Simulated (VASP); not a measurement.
# KBe18 in VASP: a series of runs

Runs on KBe18. Level: LDA. Tasks: single point.

Program: VASP 6.6.1. These are calculated values, not measurements. Logs are shortened: lines on timing, memory, paths and dates and some standing lists are left out, and cuts for length are marked.

## 1. The cell of the first run

The cell holds a slab with vacuum, 19 atoms: a = 4.580 Å, b = 6.870 Å, c = 15.588 Å, α = 90.00°, β = 90.00°, γ = 60.00°.

## 2. Single point, LDA

INCAR

```
  PREC = Accurate
  ENCUT = 520
  EDIFF = 1E-7
  ISMEAR = -1
  SIGMA = 0.05
  LREAL = Auto
  LASPH = T
  NELM = 60
  ALGO = Normal
  ISIF = 2
  LWAVE = F
  LCHARG = F
  GGA = CA
  NBANDS = 38
```

KPOINTS

```
regular mesh
0
Gamma
  4 3 1
```

POSCAR

```
KBe18
1.0
    4.5800000000      0.0000000000      0.0000000000
    3.4350000000      5.9495950000      0.0000000000
    0.0000000000      0.0000000000     15.5884300000
Be K
18 1
Direct
    0.0000000000      0.0000000000      0.0641500780
    0.5000000000      0.0000000000      0.0641500780
    0.0000000420      0.3333332773      0.0641500780
    0.5000000420      0.3333332773      0.0641500780
   -0.0000000420      0.6666667227      0.0641500780
    0.4999999580      0.6666667227      0.0641500780
   -0.1672482305      0.2245976407      0.1796982121
    0.3334950649      0.2226511216      0.1802853142
   -0.1651974359      0.5547433061      0.1781102395
    0.3331834097      0.5563007230      0.1780339649
   -0.1687276570      0.8911146053      0.1788431548
    0.3340498195      0.8911312451      0.1787548201
   -0.0016383222      0.0007931632      0.2926341524
    0.4999330877     -0.0011061257      0.2961407274
   -0.0019170818      0.3345456287      0.2962585071
    0.4980926835      0.3348656505      0.2947657975
   -0.0032934995      0.6661811434      0.2899076430
    0.5020627235      0.6658628024      0.2901371722
    0.2154381450      0.7044524879      0.4636030056
```

Potentials or basis: VASP PAW LDA potentials, release 64 (Be, K_sv).

Started as:

```console
> cat potpaw_LDA.64/Be/POTCAR potpaw_LDA.64/K_sv/POTCAR > POTCAR
> mpirun -np 1 vasp_std > vasp.out
```

OUTCAR:

```text
PREC = Accurate
   ENCUT = 520
   EDIFF = 1E-7
   ISMEAR = -1
   LREAL = Auto
   LASPH = T
   NELM = 60
   ISIF = 2
   GGA = CA

 ion  position               nearest neighbor table
   1  0.000  0.000  0.064-  11 2.22  12 2.22   7 2.24   5 2.29   3 2.29   6 2.29   4 2.29   2 2.29
                             2 2.29
   2  0.500  0.000  0.064-  12 2.21  11 2.22   8 2.24   6 2.29   4 2.29   3 2.29   5 2.29   1 2.29
                             1 2.29
   3  0.000  0.333  0.064-   9 2.21   7 2.23   8 2.24   1 2.29   2 2.29   4 2.29   4 2.29   6 2.29
                             5 2.29
   4  0.500  0.333  0.064-  10 2.22   7 2.23   8 2.24   2 2.29   1 2.29   3 2.29   3 2.29   5 2.29
                             6 2.29
   5  1.000  0.667  0.064-  10 2.21   9 2.21  11 2.23   1 2.29   2 2.29   6 2.29   6 2.29   4 2.29
                             3 2.29
   6  0.500  0.667  0.064-  10 2.21   9 2.22  12 2.23   2 2.29   1 2.29   5 2.29   5 2.29   3 2.29
                             4 2.29
   7  0.833  0.225  0.180-  13 2.21   3 2.23  16 2.23   4 2.23  15 2.24   1 2.24   9 2.27  10 2.28
                             8 2.29   8 2.29  12 2.29  11 2.29
   8  0.333  0.223  0.180-  16 2.22   4 2.24   3 2.24   2 2.24  14 2.24  15 2.24  12 2.28  11 2.28
                             9 2.28   7 2.29  10 2.29   7 2.29
   9  0.835  0.555  0.178-  17 2.18  18 2.19   3 2.21   5 2.21   6 2.22  15 2.26   7 2.27   8 2.28
[... 4 lines left out ...]
                             7 2.29  10 2.30  12 2.30   9 2.30
  12  0.334  0.891  0.179-  18 2.19   2 2.21  13 2.22   1 2.22   6 2.23  14 2.24   8 2.28  11 2.28
                             7 2.29   9 2.30  10 2.30  11 2.30
  13  0.998  0.001  0.293-   7 2.21  11 2.21  12 2.22  14 2.29  14 2.29  15 2.29  16 2.29  17 2.30
                            18 2.30
  14  0.500  0.999  0.296-   8 2.24  12 2.24  11 2.25  17 2.28  18 2.28  13 2.29  13 2.29  15 2.30
                            16 2.30
  15  0.998  0.335  0.296-   7 2.24   8 2.24   9 2.26  18 2.28  17 2.28  16 2.29  16 2.29  13 2.29
                            14 2.30
  16  0.498  0.335  0.295-   8 2.22   7 2.23  10 2.25  18 2.28  17 2.29  15 2.29  15 2.29  13 2.29
                            14 2.30
  17  0.997  0.666  0.290-   9 2.18  11 2.19  10 2.20  18 2.27  15 2.28  14 2.28  16 2.29  13 2.30
                            18 2.31  19 2.94
  18  0.502  0.666  0.290-   9 2.19  10 2.19  12 2.19  17 2.27  15 2.28  16 2.28  14 2.28  13 2.30
                            17 2.31  19 2.96
  19  0.215  0.704  0.464-  17 2.94  18 2.96

  LATTYP: Found a simple monoclinic cell.
 ALAT       =     4.5800000000
 B/A-ratio  =     3.4035873362
 C/A-ratio  =     1.3228757576
 COS(beta)  =    -0.1889822219

  Lattice vectors:

 A1 = (   4.5800000000,   0.0000000000,   0.0000000000)
 A2 = (   0.0000000000,   0.0000000000, -15.5884300000)
 A3 = (  -1.1450000000,   5.9495950000,   0.0000000000)

Analysis of symmetry for initial positions (statically):
=====================================================================
 Subroutine PRICEL returns:
 Original cell was already a primitive cell.

[... 152 lines left out ...]
   ISMEAR =    -1;   SIGMA  =   0.05  broadening in eV -4-tet -1-fermi 0-gaus
   EFERMI_NEDOS =   21; number of points for ismear=-14 and -15
   IALGO  =     38    algorithm
   IMIX   =      4    mixing-type and parameters
     AMIX     =   0.40;   BMIX     =  1.00
     AMIX_MAG =   1.60;   BMIX_MAG =  1.00
  volume/ion in A,a.u.               =      22.36       150.87
  Fermi-wavevector in a.u.,A,eV,Ry     =   0.774629  1.463837  8.164183  0.600051
  Thomas-Fermi vector in A             =   1.876726
   LORBIT       =      0    0 simple, 1 ext, 2 COOP (PROOUT), +10 PAW based schemes
   GGA     = CA    functional components
   LHFCALC =     F    Hartree Fock is set to
   AEXX    =    0.0000 exact exchange contribution
   IVDW    =     0    specifies the selected vdW correction
   LEPSILON=     F    determine dielectric tensor
   LRPA    =     F    only Hartree local field effects (RPA)
 non-spin polarized calculation
  energy-cutoff  :      520.00
  volume of cell :      424.77
 maximum number of plane-waves:     11487
 NGX is ok and might be reduce to    36
   NGX = 17   NGY = 25   NGZ = 57

 number of electron      45.0000000 magnetization

 Free energy of the ion-electron system (eV)
  ---------------------------------------------------
  ext. energy  EPLUGINS =         0.00000000
  ---------------------------------------------------
  free energy    TOTEN  =       -71.01673721 eV

  energy without entropy =      -70.96843997  energy(sigma->0) =      -70.99258859

 E-fermi :   0.2612     XC(G=0):  -5.6042

 val. band max:        0.2334933949   @ k =   0.2500   0.0000   0.0000
 cond. band min:       0.2881474963   @ k =   0.5000   0.0000   0.0000
 fundamental gap:      0.0546541014
 Fermi energy:         0.2612182038

 k-point     1 :       0.0000    0.0000    0.0000
  band No.  band energies     occupation
      1     -31.4009      2.00000
      2     -15.1516      2.00000
      3     -15.1270      2.00000
      4     -15.1135      2.00000
      5      -9.2145      2.00000
      6      -7.0190      2.00000
[... 248 lines left out ...]
     33       4.0549      0.00000
     34       4.2976      0.00000
 [bands above 34 left out]

------------------------ aborting loop because EDIFF is reached ----------------------------------------

  FORCE on cell =-STRESS in cart. coord.  units (eV):
  Direction    XX          YY          ZZ          XY          YZ          ZX
  --------------------------------------------------------------------------------------
  -------------------------------------------------------------------------------------
  Total      -15.5094778    -18.1562424     -0.2919199      1.3070548      0.0190446     -0.0030641
  in kB      -58.4995463    -68.4827663     -1.1010805      4.9300248      0.0718335     -0.0115572
  external PRESSURE =     -42.6944644 kB  Pullay stress =       0.0000000 kB

 VOLUME and BASIS-vectors are now :
 -----------------------------------------------------------------------------
  energy-cutoff  :      520.00
  volume of cell :      424.77
      direct lattice vectors                 reciprocal lattice vectors
     4.580000000  0.000000000  0.000000000     0.218340611 -0.126059001  0.000000000
     3.435000000  5.949595000  0.000000000     0.000000000  0.168078668  0.000000000
     0.000000000  0.000000000 15.588430000     0.000000000  0.000000000  0.064150142

 POSITION                                       TOTAL-FORCE (eV/Angst)
 -----------------------------------------------------------------------------------
      0.00000      0.00000      1.00000        -0.014480      0.019113     -0.026641
      2.29000      0.00000      1.00000         0.018739      0.038487      0.018714
      1.14500      1.98320      1.00000         0.003147     -0.044039      0.038837
      3.43500      1.98320      1.00000        -0.005280     -0.032333     -0.012763
      6.87000      3.96640      1.00000         0.011829      0.023966     -0.042637
      4.58000      3.96640      1.00000        -0.013290     -0.008882     -0.034176
[... 11 lines left out ...]
      4.58669      3.96161      4.52278        -0.001066     -0.002498      0.005660
      3.40650      4.19121      7.22684        -0.001424      0.006010      0.018609
 -----------------------------------------------------------------------------------
    total drift:                               -0.001673      0.002241      0.002515

  FREE ENERGIE OF THE ION-ELECTRON SYSTEM (eV)
  ---------------------------------------------------
  free  energy   TOTEN  =       -71.0167372127 eV

  energy  without entropy=      -70.9684399686  energy(sigma->0) =      -70.99258859
```

OSZICAR:

```text
N       E                     dE             d eps       ncg     rms          rms(c)
DAV:   1     0.157482632364E+03    0.15748E+03   -0.15554E+04   532   0.893E+02
DAV:   2    -0.630256237230E+02   -0.22051E+03   -0.21234E+03   716   0.197E+02
DAV:   3    -0.781732962735E+02   -0.15148E+02   -0.14913E+02   800   0.436E+01
[... 16 lines left out ...]
DAV:  20    -0.710167292464E+02   -0.36891E-05   -0.87476E-07   688   0.283E-03    0.116E-03
DAV:  21    -0.710167364938E+02   -0.72473E-05   -0.15120E-06   544   0.234E-03    0.576E-04
DAV:  22    -0.710167370062E+02   -0.51243E-06   -0.14104E-07   608   0.104E-03    0.302E-04
DAV:  23    -0.710167372061E+02   -0.19985E-06   -0.46423E-08   506   0.587E-04    0.149E-04
DAV:  24    -0.710167372127E+02   -0.66802E-08   -0.59572E-09   544   0.244E-04
   1 F= -.71016737E+02 E0= -.70992589E+02  d E =-.482972E-01
```

It took 8.1 min on 1 thread of Intel Xeon 8259CL, shared host; peak memory 0.4 GiB.

Results:

```yaml
Free_energy: -71.0167 eV
Largest_force: 0.059 eV/Å
Band_gap_on_the_k_mesh: zero (an odd number of electrons rules out a gap without spin polarisation)
```

Forces on the atoms (eV/Å):
```
Be  -0.014  0.019 -0.027
Be   0.019  0.038  0.019
Be   0.003 -0.044  0.039
Be  -0.005 -0.032 -0.013
Be   0.012  0.024 -0.043
Be  -0.013 -0.009 -0.034
Be   0.003  0.005 -0.003
Be  -0.003 -0.005  0.000
Be   0.002 -0.003 -0.004
Be  -0.001  0.005  0.000
Be  -0.004  0.001 -0.001
Be   0.004  0.001  0.001
Be  -0.001 -0.001  0.011
Be   0.001  0.004  0.007
Be   0.000 -0.003  0.008
Be   0.000 -0.003  0.008
Be   0.002 -0.002  0.007
Be  -0.001 -0.002  0.006
K   -0.001  0.006  0.019
```

Levels at points of the mesh, in eV from the Fermi level:
| k point | band 19 | band 20 | band 21 | band 22 | band 23 | band 24 | band 25 | band 26 | band 27 | band 28 |
| --- | --- | --- | --- | --- | --- | --- | --- | --- | --- | --- |
| (0.00, 0.00, 0.00) | -1.76 | -0.99 | -0.95 | -0.13 | -0.12 | 0.48 | 1.75 | 1.76 | 2.68 | 2.87 |
| (0.50, 0.00, 0.00) | -0.59 | -0.58 | 0.03 | 0.07 | 0.13 | 0.17 | 1.08 | 1.12 | 2.23 | 2.26 |

Caveat: the k points lie up to 0.38 Å⁻¹ apart, too coarse for converged energies and pressures of a metal; there is no dipole correction, which matters where the two faces differ.

## 3. Single point, LDA

INCAR

```
SYSTEM = KBe18
PREC = Accurate
ENCUT = 520
EDIFF = 1E-6
ISMEAR = -1
SIGMA = 0.05
LREAL = Auto
LASPH = .TRUE.
NELM = 80
ALGO = Normal
ISIF = 2
LWAVE = .FALSE.
LCHARG = .FALSE.
GGA = CA
NBANDS = 38
```

KPOINTS

```
Automatic mesh
0
G
  4 3 1
  0 0 0
```

POSCAR

```
KBe18
1.0
    4.5800000000      0.0000000000      0.0000000000
    3.4350000000      5.9495950000      0.0000000000
    0.0000000000      0.0000000000     15.5884300000
Be K
18 1
Direct
    0.0000000000      0.0000000000      0.0641500780
    0.5000000000      0.0000000000      0.0641500780
    0.0000000420      0.3333332773      0.0641500780
    0.5000000420      0.3333332773      0.0641500780
   -0.0000000420      0.6666667227      0.0641500780
    0.4999999580      0.6666667227      0.0641500780
   -0.1682017271      0.2248453886      0.1796867933
    0.3343324883      0.2223275702      0.1802375865
   -0.1636417229      0.5554198227      0.1781217865
    0.3316978486      0.5554171334      0.1779136193
   -0.1672805949      0.8895988719      0.1793715595
    0.3320244980      0.8928456475      0.1782634941
   -0.0017658540      0.0009215753      0.2934070974
    0.4993940601     -0.0014782519      0.2956244471
   -0.0022619696      0.3341405591      0.2960198044
    0.4977076869      0.3352954277      0.2947251263
   -0.0023287194      0.6662263566      0.2929743406
    0.5005175615      0.6662394667      0.2872443216
    0.3495711103      0.6938658850      0.4635000446
```

Potentials or basis: VASP PAW LDA potentials, release 64 (Be, K_sv).

Started as:

```console
> cat potpaw_LDA.64/Be/POTCAR potpaw_LDA.64/K_sv/POTCAR > POTCAR
> mpirun -np 1 vasp_std > vasp.out
```

Run time: 7 min. Hardware: 1 thread of Intel Xeon 8259CL, shared host; peak memory 0.4 GiB.

The run converged. Its results:

```yaml
Free_energy: -71.0197 eV
Largest_force: 0.058 eV/Å
Band_gap_on_the_k_mesh: zero (an odd number of electrons rules out a gap without spin polarisation)
```

Forces in eV/Å, atoms in the order of the input:
```
Be  -0.036  0.033 -0.020
Be   0.035  0.026  0.010
Be   0.002 -0.047  0.034
Be  -0.007 -0.035 -0.013
Be   0.013  0.028 -0.037
Be  -0.015 -0.006 -0.038
Be  -0.001  0.008  0.001
Be   0.001 -0.008  0.001
Be   0.006  0.000 -0.003
Be  -0.006  0.004  0.001
Be  -0.007 -0.006  0.002
Be   0.004  0.003  0.001
Be  -0.001  0.004  0.007
Be   0.001  0.001  0.009
Be  -0.001  0.000  0.010
Be   0.000 -0.002  0.009
Be  -0.003 -0.001  0.008
Be   0.005 -0.005  0.006
K    0.007  0.005  0.014
```

Levels at points of the mesh, in eV from the Fermi level:
```tsv
k point	band 20	band 21	band 22	band 23	band 24	band 25	band 26	band 27
(0.00, 0.00, 0.00)	-0.98	-0.95	-0.13	-0.12	0.49	1.75	1.76	2.62
(0.50, 0.00, 0.00)	-0.58	0.02	0.08	0.13	0.18	1.07	1.13	2.22
```

Caveat: the k points lie up to 0.38 Å⁻¹ apart, too coarse for converged energies and pressures of a metal; there is no dipole correction, which matters where the two faces differ.

## 4. Single point, LDA

INCAR

```
  ALGO = Normal
  EDIFF = 1E-6
  ENCUT = 520
  GGA = CA
  ISIF = 2
  ISMEAR = -1
  LASPH = T
  LCHARG = F
  LREAL = Auto
  LWAVE = F
  NBANDS = 38
  NELM = 80
  PREC = Accurate
  SIGMA = 0.05
```

KPOINTS

```
k-points
0
Gamma
  4 3 1
```

POSCAR

```
KBe18
1.0
    4.5800000000      0.0000000000      0.0000000000
    3.4350000000      5.9495950000      0.0000000000
    0.0000000000      0.0000000000     15.5884300000
Be K
18 1
Direct
    0.0000000000      0.0000000000      0.0641500780
    0.5000000000      0.0000000000      0.0641500780
    0.0000000420      0.3333332773      0.0641500780
    0.5000000420      0.3333332773      0.0641500780
   -0.0000000420      0.6666667227      0.0641500780
    0.4999999580      0.6666667227      0.0641500780
   -0.1701048215      0.2260180735      0.1798268331
    0.3329539897      0.2237291782      0.1802096812
   -0.1652571703      0.5573792838      0.1781788160
    0.3299085378      0.5562212218      0.1780760474
   -0.1673495094      0.8903303502      0.1796825594
    0.3286487446      0.8952325326      0.1783187916
   -0.0012219318      0.0010994026      0.2949771722
    0.4991741185     -0.0011809207      0.2949222597
   -0.0021568961      0.3344257886      0.2952999757
    0.4975490067      0.3358196650      0.2950995706
   -0.0009925077      0.6665428487      0.2944953405
    0.4978708431      0.6676051059      0.2863148502
    0.4915203369      0.6689562903      0.4633283147
```

Started as:

```console
> cat potpaw_LDA.64/Be/POTCAR potpaw_LDA.64/K_sv/POTCAR > POTCAR
> mpirun -np 1 vasp_std > vasp.out
```

Wall time 9.1 min (1 thread of Intel Xeon 8259CL, shared host); peak memory 0.4 GiB.

Results (log left out):

```yaml
Free_energy: -71.0226 eV
Largest_force: 0.068 eV/Å
Band_gap_on_the_k_mesh: zero (an odd number of electrons rules out a gap without spin polarisation)
```

Forces on the atoms (eV/Å):
```
Be  -0.042  0.054 -0.004
Be   0.030  0.030  0.001
Be   0.000 -0.033  0.021
Be  -0.015 -0.021  0.003
Be   0.004  0.038 -0.031
Be  -0.020  0.020 -0.037
Be   0.004 -0.029  0.001
Be   0.023 -0.020 -0.005
Be   0.026 -0.017 -0.005
Be  -0.003 -0.027 -0.010
Be   0.006 -0.025  0.010
Be   0.023 -0.029 -0.013
Be  -0.010  0.009  0.008
Be  -0.003  0.016  0.013
Be  -0.010  0.010  0.011
Be  -0.004  0.006  0.012
Be   0.004  0.008  0.017
Be  -0.013  0.008 -0.011
K    0.000  0.001  0.017
```

Levels at points of the mesh, in eV from the Fermi level:
```tsv
k point	band 19	band 20	band 21	band 22	band 23	band 24	band 25	band 26	band 27	band 28
(0.00, 0.00, 0.00)	-1.77	-0.98	-0.96	-0.13	-0.12	0.49	1.75	1.76	2.53	2.93
(0.50, 0.00, 0.00)	-0.60	-0.57	0.02	0.09	0.12	0.19	1.06	1.13	2.20	2.27
```

Caveat: the k points lie up to 0.38 Å⁻¹ apart, too coarse for converged energies and pressures of a metal; there is no dipole correction, which matters where the two faces differ.

## 5. Overview

| cell | gap on the mesh (eV) | largest force (eV/Å) |
| --- | --- | --- |
| as given, atomic positions A | none | 0.06 |
| as given, atomic positions B | none | 0.06 |
| as given, atomic positions C | none | 0.07 |

Alike in all rows: task single point; level LDA; potentials or basis VASP PAW LDA potentials, release 64 (Be, K_sv); no spin polarisation; k mesh 4 × 3 × 1; cutoff (eV) 520; smearing fermi-dirac 0.05 eV.

Caveats: all runs use coarse meshes; there is no dipole correction, which matters where the two faces differ.

Total energies depend on the potentials used, so only differences within one code and one set of settings carry meaning.

The gap in the log of VASP goes by the Fermi energy; the results here count the filled bands.